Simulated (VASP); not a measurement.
A convergence study with VASP on Ag (fcc): one setting is varied, all else stays as given below, so the limit is that of these other settings. The cell's lengths are 1 % over those of the tabulated start, so it is off equilibrium.

```
CELL_PARAMETERS angstrom
      0.00000     2.06545     2.06545
      2.06545     0.00000     2.06545
      2.06545     2.06545     0.00000
ATOMIC_POSITIONS crystal
  Ag 0.00000 0.00000 0.00000
```

All values below come from LDA (Ceperley-Alder, Perdew-Zunger), VASP's LDA PAW potentials (set 64) (plane waves; VASP). The tightest run used: 1000 eV cut-off, 17×17×17 Γ-centred mesh, first-order Methfessel-Paxton smearing of 0.10 eV, potentials Ag.

```csv
setting,E (eV/atom),pressure (GPa),plane waves
ENCUT = 150,-1.7194,-358.62,79
ENCUT = 200,-3.5408,-63.59,125
ENCUT = 250,-3.7256,-13.29,169
ENCUT = 300,-3.7339,-10.16,218
ENCUT = 350,-3.7255,-10.85,274
ENCUT = 400,-3.7237,-10.34,332
```

These are the cheaper rows. Estimate the results at ENCUT = 1000, and how far the last row shown lies from them.

```tsv
quantity	tightest run	last row shown is off by
E (eV/atom)	-3.7231	-0.0006
pressure (GPa)	-9.93	-0.42
```

The compound is Ag in the fcc structure. The cell was not relaxed at this level.
